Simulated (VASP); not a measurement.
Data:

```
CdF2
1.0
    0.00000     2.69927     2.69927
    2.69927     0.00000     2.69927
    2.69927     2.69927     0.00000
Cd F
1 2
Direct
  0.00000   0.00000   0.00000
  0.25000   0.25000   0.25000
  0.75000   0.75000   0.75000
```

Level of theory: PBEsol GGA, VASP's PBE PAW potentials (set 64) (plane waves; VASP 6.6.1). Numerical set-up: 600 eV cut-off, 6×6×6 Γ-centred mesh, Gaussian smearing of 0.050 eV, potentials Cd F.

Each row applies one change to this cell, which was relaxed at other settings and keeps the small stress of the first row; at a fixed cut-off the stress holds a Pulay part, so it need not integrate to ΔE exactly. Stress is in GPa, positive when the cell is compressed; gaps are those on the k-mesh, and 0.00 means metallic.

```
change                                    ΔE (meV/atom)    σxx    σyy    σzz  largest shear component, with its sign (GPa)  largest force (eV/Å)  gap (eV)
----------------------------------------  -------------  -----  -----  -----  --------------------------------------------  --------------------  --------
none                                                0.0  -0.27  -0.27  -0.27                                          0.00                 0.000      2.90
biaxial strain of +3.0 % in the xy plane           16.4  -6.86  -6.86  -3.76                                          0.00                 0.000      2.65
uniaxial strain of -1.5 % along y                   2.0   0.87   2.54   0.87                                          0.00                 0.000      2.94
biaxial strain of +2.0 % in the xz plane            7.3  -4.88  -2.77  -4.88                                          0.00                 0.000      2.74
isotropic strain of -1.5 %                         10.3   5.23   5.23   5.23                                          0.00                 0.000      3.06
uniaxial strain of +3.0 % along y                   5.9  -2.22  -5.36  -2.22                                          0.00                 0.000      2.76
```

Failed runs are left out, and for metals the shear rows, which the mesh's noise covers.

The compound is CdF2 in the fluorite structure.
